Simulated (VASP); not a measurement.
# LiGa3 (Pm-3m) in VASP: notebook, part 2 of 2

VASP 6.6.1.

**4. Relaxation of cell and atoms, PBEsol+D4, target pressure 30 GPa, at which the enthalpy is minimised**

Contents of INCAR:

```
  PREC = Accurate
  ENCUT = 600
  EDIFF = 1E-6
  ISMEAR = 0
  SIGMA = 0.05
  LREAL = False
  LASPH = True
  NELM = 60
  ALGO = Normal
  ISIF = 3
  LWAVE = False
  LCHARG = False
  GGA = PS
  IVDW = 13
  IBRION = 2
  NSW = 80
  EDIFFG = -0.02
  PSTRESS = 300.0
```

Contents of KPOINTS:

```
Automatic mesh
0
Gamma
  6 6 6
```

Contents of POSCAR:

```
LiGa3
1.0
    4.0700000000      0.0000000000      0.0000000000
    0.0000000000      4.0700000000      0.0000000000
    0.0000000000      0.0000000000      4.0700000000
Li Ga
1 3
Direct
    0.0000000000      0.0000000000      0.0000000000
    0.0000000000      0.5000000000      0.5000000000
    0.5000000000      0.0000000000      0.5000000000
    0.5000000000      0.5000000000      0.0000000000
```

Launch:

```console
$ cat potpaw_PBE.64/Li_sv/POTCAR potpaw_PBE.64/Ga_d/POTCAR > POTCAR
$ mpirun -np 1 vasp_std > vasp.out
```

It took 2 min on 1 thread of AMD EPYC 9R45 (Zen 5), shared host; peak memory 0.2 GiB.

Results (log left out):

* Free energy: -12.4925 eV
* Relaxed volume: 11.80 Å³/atom
* Relaxed cell: a = 3.614 Å, b = 3.614 Å, c = 3.614 Å, α = 90.00°, β = 90.00°, γ = 90.00°
* Space group after relaxing (to 0.05 Å): Pm-3m (No. 221)
* Energy change on relaxing (the enthalpy is what falls): +248.1 meV/atom
* Ionic steps: 7
* Pressure after relaxing: 30.0 GPa
* Band gap on the k mesh: zero (band 21 reaches 11.60 eV, above the bottom of band 22 at 3.83 eV)
* Dispersion energy per atom: -0.280 eV

Step by step:
```tsv
step	energy change (eV)	largest force (eV/Å)	pressure (GPa)	volume (Å³)
1	0.0000	0.0000	-4.25	67.42
2	4.1890	0.0000	92.25	38.02
3	0.8870	0.0000	27.76	47.77
4	0.9678	0.0000	29.58	47.32
5	1.0346	0.0000	30.96	46.96
6	0.9511	0.0000	29.02	47.41
7	0.9923	0.0000	30.05	47.19
```

Final structure:
```yaml
crystal:
  lattice:
    - [3.61360, 0.00000, 0.00000]
    - [0.00000, 3.61360, 0.00000]
    - [0.00000, 0.00000, 3.61360]
  atoms:
    - { symbol: Li, position: [0.00000, 0.00000, 0.00000] }
    - { symbol: Ga, position: [0.00000, 0.50000, 0.50000] }
    - { symbol: Ga, position: [0.50000, 0.00000, 0.50000] }
    - { symbol: Ga, position: [0.50000, 0.50000, 0.00000] }
```

Levels at points of the mesh, in eV from the Fermi level:
| k point | band 18 | band 19 | band 20 | band 21 | band 22 | band 23 | band 24 | band 25 |
| --- | --- | --- | --- | --- | --- | --- | --- | --- |
| (0.00, 0.00, 0.00) | -3.20 | -3.20 | -3.20 | -0.91 | -0.91 | 3.47 | 7.53 | 7.53 |
| (0.50, 0.00, 0.00) | -9.66 | -0.48 | -0.48 | 1.02 | 1.02 | 1.25 | 1.88 | 2.36 |
| (0.50, 0.50, 0.00) | -7.93 | -7.93 | -5.08 | 2.78 | 3.02 | 3.02 | 3.92 | 4.79 |
| (0.50, 0.50, 0.50) | -4.99 | -4.99 | -4.99 | -4.98 | -4.98 | -4.98 | 2.86 | 14.92 |

Caveat: the cutoff is under 1.25 times the usual one of these potentials, so pressure, stress and relaxed cells hold a basis-set (Pulay) error; the cell is relaxed towards a set pressure, so the enthalpy falls and the energy may rise; the volume moved by over 15 % at a fixed basis, so the end points are rough; the PAW data sets were made with another functional, which shifts forces and pressure a little; pairwise dispersion overbinds metals, which lowers pressure and volume.

**5. Relaxation of cell and atoms, PBEsol+D4, target pressure 45 GPa, at which the enthalpy is minimised**

Contents of INCAR:

```
SYSTEM = LiGa3
PREC     = Accurate       ! precision mode
ENCUT    = 600            ! plane-wave cutoff, eV
EDIFF    = 1E-7           ! SCF threshold, eV
ISMEAR   = 0              ! smearing method
SIGMA    = 0.05           ! smearing width, eV
LREAL    = .False.        ! projectors in reciprocal space
LASPH    = .True.         ! aspherical terms in the spheres
NELM     = 60             ! most SCF steps
ALGO     = Normal         ! electronic algorithm
ISIF     = 3              ! what is computed and relaxed
LWAVE    = .False.        ! write WAVECAR
LCHARG   = .False.        ! write CHGCAR
GGA      = PS             ! functional
IVDW     = 13             ! dispersion correction
IBRION   = 2              ! ionic algorithm
NSW      = 80             ! ionic steps
EDIFFG   = -0.02          ! ionic threshold
PSTRESS  = 450.0
```

Contents of KPOINTS:

```
Automatic mesh
0
Gamma
  6 6 6
  0 0 0
```

POSCAR is that of step 4.

Launch:

```console
$ cat potpaw_PBE.64/Li_sv/POTCAR potpaw_PBE.64/Ga_d/POTCAR > POTCAR
$ mpirun -np 1 vasp_std > vasp.out
```

It took 2.1 min on 1 thread of AMD EPYC 9R45 (Zen 5), shared host; peak memory 0.21 GiB.

Results (log left out):

| Item | Value |
| --- | --- |
| Free energy | -11.7392 eV |
| Relaxed volume | 10.99 Å³/atom |
| Relaxed cell | a = 3.529 Å, b = 3.529 Å, c = 3.529 Å, α = 90.00°, β = 90.00°, γ = 90.00° |
| Space group after relaxing (to 0.05 Å) | Pm-3m (No. 221) |
| Energy change on relaxing (the enthalpy is what falls) | +436.4 meV/atom |
| Ionic steps | 5 |
| Pressure after relaxing | 45.2 GPa |
| Band gap on the k mesh | zero (band 21 reaches 12.64 eV, above the bottom of band 22 at 4.73 eV) |
| Dispersion energy per atom | -0.299 eV |

Step by step:
| step | energy change (eV) | largest force (eV/Å) | pressure (GPa) | volume (Å³) |
| --- | --- | --- | --- | --- |
| 1 | 0.0000 | 0.0000 | -4.26 | 67.42 |
| 2 | 14.4039 | 0.0000 | 289.24 | 28.44 |
| 3 | 1.2465 | 0.0000 | 35.30 | 45.94 |
| 4 | 1.5356 | 0.0000 | 41.01 | 44.72 |
| 5 | 1.7456 | 0.0000 | 45.23 | 43.94 |

Final structure:
```
Li Ga
1.0
     3.52875    0.00000    0.00000
     0.00000    3.52875    0.00000
     0.00000    0.00000    3.52875
Li Ga
1 3
Direct
  0.00000 0.00000 0.00000
  0.00000 0.50000 0.50000
  0.50000 0.00000 0.50000
  0.50000 0.50000 0.00000
```

Levels at points of the mesh, in eV from the Fermi level:
```csv
k point,band 17,band 18,band 19,band 20,band 21,band 22,band 23,band 24,band 25
"(0.00, 0.00, 0.00)",-14.08,-3.45,-3.45,-3.45,-0.68,-0.68,3.61,7.98,7.98
"(0.50, 0.00, 0.00)",-11.97,-10.11,-0.53,-0.53,1.01,1.01,1.78,1.91,2.39
"(0.50, 0.50, 0.00)",-9.36,-8.23,-8.23,-5.39,2.95,3.17,3.17,4.30,5.17
"(0.50, 0.50, 0.50)",-6.90,-5.37,-5.37,-5.37,-4.96,-4.96,-4.96,3.04,15.87
```

Caveat: the cutoff is under 1.25 times the usual one of these potentials, so pressure, stress and relaxed cells hold a basis-set (Pulay) error; the cell is relaxed towards a set pressure, so the enthalpy falls and the energy may rise; the volume moved by over 15 % at a fixed basis, so the end points are rough; the PAW data sets were made with another functional, which shifts forces and pressure a little; pairwise dispersion overbinds metals, which lowers pressure and volume.

**6. Overview**

```csv
cell,gap on the mesh (eV),pressure (GPa)
relaxed,none,-0.1
relaxed to 15 GPa,none,14.9
relaxed to 30 GPa,none,30.0
relaxed to 45 GPa,none,45.2
```

Alike in all rows: task relaxation of cell and atoms; level PBEsol+D4; potentials or basis VASP PAW PBE potentials, release 64 (Li_sv, Ga_d); no spin polarisation; k mesh 6 × 6 × 6; cutoff (eV) 600; smearing gaussian 0.05 eV.

Caveats: the cutoff is under 1.25 times the usual one of these potentials, so pressure, stress and relaxed cells hold a basis-set (Pulay) error; the PAW data sets were made with another functional, which shifts forces and pressure a little; pairwise dispersion overbinds metals, which lowers pressure and volume; the cell is relaxed towards a set pressure, so the enthalpy falls and the energy may rise (some runs); the volume moved by over 15 % at a fixed basis, so the end points are rough (some runs).

Absolute energies hang on the potentials; compare differences alone.
